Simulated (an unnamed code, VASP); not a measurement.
# Cross-check of TePtS between VASP and the unnamed code, part 3 of 3

One calculation is typed for both programs; each brings its own data sets. How far apart do they land? The cell is taken from a series of runs on this material, whose earlier steps may have relaxed, scaled, displaced or heated it; both programs get it as it stands.

VASP 6.6.1 and the unnamed code.

So far: The structure; the unnamed code: zone-centre phonons, PBE, pair 1; VASP: zone-centre phonons, PBE, pair 1; Comparison.

**5. The unnamed code: zone-centre phonons, PBE, pair 2**

Level of this step: the unnamed code beside VASP: Kohn-Sham DFT, plane waves, PBE (unnamed code).

Second derivatives magnify differences that forces hide, and they need a tight electronic threshold.

The cell is taken from a series of runs on this material, whose earlier steps may have relaxed, scaled, displaced or heated it; both programs get it as it stands.

Input file input.yaml:

```yaml
crystal:
  lattice:
    - [3.8488052807, 0.0, 0.0]
    - [-1.9244026404, 3.3331631473, 0.0]
    - [0.0, 0.0, 30.0]
  atoms:
    - { symbol: Pt, position: [0.0, 0.0, 0.3348614699] }
    - { symbol: S, position: [0.3333333333, 0.6666666667, 0.3738950719] }
    - { symbol: Te, position: [0.6666666667, 0.3333333333, 0.2879101248] }
  periodic: [true, true, false]
kpoints:
  mp_grid: { grid: [9, 9, 1] }
hamiltonian:
  xc: pbe
  pseudopotentials: { kind: paw, paw: { folder: soft_1 } }
scf:
  occupations: { method: fixed }
output:
  eigenvalues: true
phonons:
  method: dfpt
```

Launch:

```sh
> dft run input.yaml --threads 4 --pin off --max-ram 16384MiB --backend cpu --events-out ev --progress --plain --runs-dir out
```

Numbers of over 12 decimals in the logs are rounded to 6 here.

Log:

```text
[...]
Crystal: 3 atoms, lattice volume = 384.861 Å³
Basis set: ecut = 420 eV, 7553 PW (Γ), exchange–correlation on 54×54×432 points (8 copies of the dense FFT grid, shifted against one another)
Bands: 24, of which v1, the nominal top of the filled ones, is band 20 counted from 1 (19 counted from 0)
Symmetry: 6 space group operations
k-points: 25 of 81 (irreducible under 2 space group operations, time reversal used)
[...]
k-point 2: bands = [... 16 lower, -7.8012, -6.3550, -6.0393, -5.5924, -4.4344, -3.2031, -0.7273, -0.4164]
  k-point 24: bands = [... 16 lower, -8.0385, -7.2462, -7.0777, -5.9069, -4.3569, -3.6544, -0.3147, 0.5136]
[...]
ASR residual: 8.971e-5 → 0.000e0 eV/Å²; symmetrization residual: 2.273e-5 eV/Å²
  ASR residual per site (eV/Å²): 8.08e-5 3.53e-5 8.97e-5
  Γ frequencies (cm⁻¹): 0.00 0.00 0.00 166.50 166.50 177.57 233.57 233.57 280.84
[...]
[key lines of the parts left out:]
SCF converged after 16 iterations
Free energy (F): -20407.643983 eV
Fermi energy:    -5.520988 eV
```

Elapsed: 58 s, on 4 threads of Arm Neoverse V1, shared host; peak memory 1.3 GiB.

**6. VASP: zone-centre phonons, PBE, pair 2**

The same cell, functional and mesh now go to VASP, with its own data sets.

Input file INCAR:

```
SYSTEM = TePtS
PREC = Accurate
ENCUT = 500
EDIFF = 1E-08
NELM = 120
ISMEAR = 0
SIGMA = 0.01
LREAL = .FALSE.
ALGO = Normal
GGA = PE
NBANDS = 17
LASPH = .TRUE.
LORBIT = 11
LWAVE = .FALSE.
LCHARG = .FALSE.
ISIF = 2
IBRION = 8
GGA_COMPAT = .FALSE.
EFERMI = MIDGAP
NELMDL = -8
KPAR = 2
```

Input file POSCAR:

```
TePtS
1.0
    3.8488052807      0.0000000000      0.0000000000
   -1.9244026404      3.3331631473      0.0000000000
    0.0000000000      0.0000000000     30.0000000000
Pt S Te
1 1 1
Direct
    0.0000000000      0.0000000000      0.3348614699
    0.3333333333      0.6666666667      0.3738950719
    0.6666666667      0.3333333333      0.2879101248
```

Input file KPOINTS:

```
Automatic mesh
0
Gamma
9 9 1
0 0 0
```

PAW data sets: Pt, S and Te (PBE family, release 64).

Launch:

```sh
> mpirun -np 2 vasp_std
```

Log:

```text
[... set-up lines as in an earlier step ...]
 entering main loop
       N       E                     dE             d eps       ncg     rms          rms(c)
DAV:   1     0.168921967752E+03    0.16892E+03   -0.65171E+03   408   0.866E+02
DAV:   2     0.411602479088E+01   -0.16481E+03   -0.15698E+03   720   0.152E+02
DAV:   3    -0.148879070639E+02   -0.19004E+02   -0.18888E+02   520   0.661E+01
DAV:   4    -0.152356813658E+02   -0.34777E+00   -0.34703E+00   518   0.110E+01
[...]
DAV:  29    -0.141952168032E+02   -0.55843E-07   -0.17188E-10   406   0.994E-05    0.484E-05
DAV:  30    -0.141952168346E+02   -0.31436E-07    0.14453E-10   396   0.489E-05    0.287E-05
DAV:  31    -0.141952168424E+02   -0.77953E-08    0.28415E-10   452   0.217E-05
   1 F= -.14195217E+02 E0= -.14195217E+02  d E =0.000000E+00
 Linear response reoptimize wavefunctions to high precision
DAV:   1    -0.141952168542E+02   -0.11862E-07    0.21826E-10   336   0.199E-05
DAV:   2    -0.141952168542E+02    0.10914E-10    0.29146E-10   502   0.450E-06
 Linear response DOF=           6
 Linear response progress:
[...]
RMM:   8    -0.404215931235E-01    0.96601E-07    0.36553E-08  2517   0.315E-04    0.226E-04
RMM:   9    -0.404215512137E-01    0.41910E-07    0.25494E-08  2531   0.116E-04    0.984E-05
RMM:  10    -0.404215433529E-01    0.78608E-08    0.99930E-09  2500   0.755E-05    0.154E-05
 first order change of Fermi-energy   0.19437E-03
 force on displaced ion       3 direction 1 :  -8.331  -0.000  -0.000
 Linear response progress:
  Degree of freedom:   6/  6
       N       E                     dE             d eps       ncg     rms          rms(c)
RMM:   1    -0.777595782405E-01   -0.77760E-01    0.26167E-02   937   0.103E+00
RMM:   2    -0.769142933265E-01    0.84528E-03   -0.13770E-03   671   0.211E-01    0.140E-01
RMM:   3    -0.767147869196E-01    0.19951E-03   -0.14090E-04   690   0.625E-02    0.960E-02
RMM:   4    -0.765911709725E-01    0.12362E-03   -0.12181E-04   743   0.543E-02    0.267E-02
[...]
RMM:  18    -0.766217688238E-01   -0.10694E-07   -0.34586E-08   773   0.493E-05    0.467E-06
RMM:  19    -0.766217843317E-01   -0.15508E-07   -0.56167E-08   781   0.482E-05    0.247E-06
RMM:  20    -0.766217931287E-01   -0.87970E-08   -0.26837E-09   737   0.376E-05    0.151E-06
 first order change of Fermi-energy   0.54777E+00
 force on displaced ion       3 direction 3 :   0.000   0.000  -9.498
 Linear response finished
```

OUTCAR, selected parts (step 6):

```text
  Total       -0.7617733     -0.7617733     -0.0939422      0.0000000      0.0000000     -0.0000000
  in kB       -3.1712651     -3.1712651     -0.3910817      0.0000000      0.0000000     -0.0000000
  external PRESSURE =      -2.2445373 kB  Pullay stress =       0.0000000 kB

 POSITION                                       TOTAL-FORCE (eV/Angst)
 -----------------------------------------------------------------------------------
      0.00000      0.00000     10.04584         0.000000     -0.000000      0.001212
     -0.00000      2.22211     11.21685         0.000000     -0.000000     -0.027375
      1.92440      1.11105      8.63730        -0.000000      0.000000      0.026163
 -----------------------------------------------------------------------------------
    total drift:                                0.000000     -0.000000     -0.000130

[... 2 further parts left out ...]
```

**7. Side by side**

What differs besides the data sets and the points named for the pairs above, as far as they apply: the data sets hold 40 valence electrons in the unnamed code (on its PAW soft_1 files) and 22 in VASP. Total energies have different zeros and are not compared.

Compared:

```
                  quantity  unnamed  VASP  difference
optical mode 1 to 2 (cm⁻¹)   166.5  166.1     +0.27 %
     optical mode 3 (cm⁻¹)   177.6  177.7     -0.09 %
optical mode 4 to 5 (cm⁻¹)   233.6  232.7     +0.39 %
     optical mode 6 (cm⁻¹)   280.8  280.6     +0.08 %
```

Modes are paired by rising frequency, not by their patterns, so a pair may set unlike modes beside each other; they are those without the splitting of longitudinal modes. Where the cell holds vacuum, a pressure given here is an average over it and none of the material.

**8. The unnamed code: zone-centre phonons, PBE, pair 3**

Second derivatives magnify differences that forces hide, and they need a tight electronic threshold.

The cell is taken from a series of runs on this material, whose earlier steps may have relaxed, scaled, displaced or heated it; both programs get it as it stands.

input.yaml, the sections that differ from step 5:

```yaml
crystal:
  lattice:
    - [3.8869122637, 0.0, 0.0]
    - [-1.9434561319, 3.300161532, 0.0]
    - [0.0, 0.0, 30.0]
  atoms:
    - { symbol: Pt, position: [0.0005712524, 0.0011425048, 0.3348585429] }
    - { symbol: S, position: [0.3348561187, 0.6697122373, 0.3739042765] }
    - { symbol: Te, position: [0.6645726289, 0.3291452577, 0.2879038473] }
  periodic: [true, true, false]
# kpoints, hamiltonian, scf, output, phonons: as in step 5
```

Launch:

```sh
> dft run input.yaml --threads 4 --pin off --max-ram 16384MiB --backend cpu --events-out ev --progress --plain --runs-dir out
```

Log:

```text
[...]
Crystal: 3 atoms, lattice volume = 384.823 Å³
Basis set: ecut = 420 eV, 7573 PW (Γ), exchange–correlation on 54×54×432 points (8 copies of the dense FFT grid, shifted against one another)
Bands: 24, of which v1, the nominal top of the filled ones, is band 20 counted from 1 (19 counted from 0)
Symmetry: 2 space group operations
k-points: 25 of 81 (time reversal used)
[...]
k-point 2: bands = [... 16 lower, -7.7710, -6.3356, -6.0931, -5.5563, -4.4249, -3.2368, -0.7122, -0.4627]
  k-point 24: bands = [... 16 lower, -8.0877, -7.2199, -7.0541, -5.9308, -4.3421, -3.7013, -0.2497, 0.5141]
[...]
ASR residual: 6.322e-5 → 0.000e0 eV/Å²; symmetrization residual: 2.052e-5 eV/Å²
  ASR residual per site (eV/Å²): 6.32e-5 2.67e-5 2.89e-5
  Γ frequencies (cm⁻¹): 0.00 0.00 0.00 165.86 166.87 177.51 228.57 238.20 280.88
[...]
[key lines of the parts left out:]
SCF converged after 18 iterations
Free energy (F): -20407.640335 eV
Fermi energy:    -5.504107 eV
```

Elapsed: 84 s, on 4 threads of Arm Neoverse V1, shared host; peak memory 1.3 GiB.

**9. VASP: zone-centre phonons, PBE, pair 3**

The same cell, functional and mesh now go to VASP, with its own data sets.

INCAR is that of step 6.

Input file POSCAR:

```
TePtS
1.0
    3.8869122637      0.0000000000      0.0000000000
   -1.9434561319      3.3001615320      0.0000000000
    0.0000000000      0.0000000000     30.0000000000
Pt S Te
1 1 1
Direct
    0.0005712524      0.0011425048      0.3348585429
    0.3348561186      0.6697122373      0.3739042765
    0.6645726288      0.3291452577      0.2879038473
```

KPOINTS is that of step 6.

Launch:

```sh
> mpirun -np 2 vasp_std
```

Log:

```text
[... set-up lines as in an earlier step ...]
 entering main loop
       N       E                     dE             d eps       ncg     rms          rms(c)
DAV:   1     0.167114609111E+03    0.16711E+03   -0.63375E+03   850   0.857E+02
DAV:   2     0.518350930938E+01   -0.16193E+03   -0.15400E+03  1461   0.153E+02
DAV:   3    -0.148692604707E+02   -0.20053E+02   -0.19852E+02  1085   0.678E+01
DAV:   4    -0.152314809886E+02   -0.36222E+00   -0.36155E+00  1106   0.113E+01
[...]
DAV:  29    -0.141915511277E+02   -0.40097E-07   -0.22167E-12   912   0.858E-05    0.695E-05
DAV:  30    -0.141915511701E+02   -0.42375E-07   -0.16714E-11   776   0.612E-05    0.358E-05
DAV:  31    -0.141915511762E+02   -0.60795E-08    0.26048E-10   988   0.280E-05
   1 F= -.14191551E+02 E0= -.14191551E+02  d E =0.000000E+00
 Linear response reoptimize wavefunctions to high precision
DAV:   1    -0.141915511861E+02   -0.99594E-08    0.25253E-10   717   0.168E-05
DAV:   2    -0.141915511861E+02    0.00000E+00    0.28198E-10  1019   0.432E-06
 Linear response DOF=           9
 Linear response progress:
[...]
RMM:   9    -0.402421263666E-01    0.12570E-06   -0.26719E-09  1546   0.211E-04    0.105E-04
RMM:  10    -0.402420966197E-01    0.29747E-07   -0.33654E-08  1568   0.725E-05    0.586E-05
RMM:  11    -0.402420925307E-01    0.40890E-08   -0.29869E-08  1525   0.677E-05    0.820E-06
 first order change of Fermi-energy  -0.90859E-01
 force on displaced ion       3 direction 2 :   0.000  -8.370  -0.086
 Linear response progress:
  Degree of freedom:   9/  9
       N       E                     dE             d eps       ncg     rms          rms(c)
RMM:   1    -0.777658544644E-01   -0.77766E-01    0.26137E-02  1990   0.103E+00
RMM:   2    -0.769194895455E-01    0.84636E-03   -0.13978E-03  1400   0.211E-01    0.140E-01
RMM:   3    -0.767192088912E-01    0.20028E-03   -0.14008E-04  1436   0.624E-02    0.961E-02
RMM:   4    -0.765959820799E-01    0.12323E-03   -0.12250E-04  1547   0.543E-02    0.269E-02
[...]
RMM:  18    -0.766260485471E-01   -0.15241E-07    0.24360E-08  1633   0.382E-05    0.361E-06
RMM:  19    -0.766260649597E-01   -0.16413E-07    0.72744E-08  1658   0.387E-05    0.373E-06
RMM:  20    -0.766260741976E-01   -0.92379E-08    0.24051E-08  1592   0.293E-05    0.962E-07
 first order change of Fermi-energy   0.54799E+00
 force on displaced ion       3 direction 3 :   0.000  -0.088  -9.489
 Linear response finished
```

OUTCAR, selected parts (step 9):

```text
  Total       -1.1363659     -0.3874410     -0.0958298      0.0000000     -0.0020211      0.0000000
  in kB       -4.7311593     -1.6130764     -0.3989791      0.0000000     -0.0084145      0.0000000
  external PRESSURE =      -2.2477383 kB  Pullay stress =       0.0000000 kB

 POSITION                                       TOTAL-FORCE (eV/Angst)
 -----------------------------------------------------------------------------------
     -0.00000      0.00377     10.04576         0.000000     -0.000011      0.001167
     -0.00000      2.21016     11.21713         0.000000     -0.000772     -0.028100
      1.94346      1.08623      8.63712        -0.000000      0.000783      0.026932
 -----------------------------------------------------------------------------------
    total drift:                                0.000000     -0.000392     -0.000141

[... 1 part as in an earlier step ...]

[... 1 further part left out ...]
```

**10. Side by side**

What differs besides the data sets and the points named for the pairs above, as far as they apply: the data sets hold 40 valence electrons in the unnamed code (on its PAW soft_1 files) and 22 in VASP. Total energies have different zeros and are not compared.

The two programs side by side:

```csv
quantity,unnamed code,VASP,difference
optical mode 1 (cm⁻¹),165.9,165.4,+0.28 %
optical mode 2 (cm⁻¹),166.9,166.4,+0.28 %
optical mode 3 (cm⁻¹),177.5,177.7,-0.10 %
optical mode 4 (cm⁻¹),228.6,227.6,+0.43 %
optical mode 5 (cm⁻¹),238.2,237.3,+0.40 %
optical mode 6 (cm⁻¹),280.9,280.6,+0.09 %
```

Modes are paired by rising frequency, not by their patterns, so a pair may set unlike modes beside each other; they are those without the splitting of longitudinal modes. Where the cell holds vacuum, a pressure given here is an average over it and none of the material.

**11. Summary of results**

| Item | Value |
| --- | --- |
| r.m.s. difference of the optical zone-centre modes, each program's sorted by frequency (zone-centre phonons, PBE, pair 1) | 0.62 cm⁻¹ |
| r.m.s. difference of the optical zone-centre modes, each program's sorted by frequency (zone-centre phonons, PBE, pair 2) | 0.60 cm⁻¹ |
| r.m.s. difference of the optical zone-centre modes, each program's sorted by frequency (zone-centre phonons, PBE, pair 3) | 0.63 cm⁻¹ |

**Reading.** The r.m.s. difference of the optical zone-centre modes, each program's sorted by frequency is 0.62 cm⁻¹ (zone-centre phonons, PBE, pair 1). The data sets hold unlike numbers of valence electrons (40 in the unnamed code and 22 in VASP), so part of the differences may come from the potentials. Such differences can come from data sets, numerical settings and the points named under the comparisons, not from the functional's error against experiment.

[Lines on the potential files, build, host, timing and source positions are cut from VASP's logs without a mark.]

[Logs are printed without paths, hosts, clocks, repeated set-up lines and the standing remarks that a program may print on its own settings, such as how far it seeks lower states.]

[Hosts, paths, dates, database ids (printed as entryN), source tags and the programs' standing remarks are cut or masked in the printed files.]

[VASP runs that did not converge can be left out without a line of their own.]
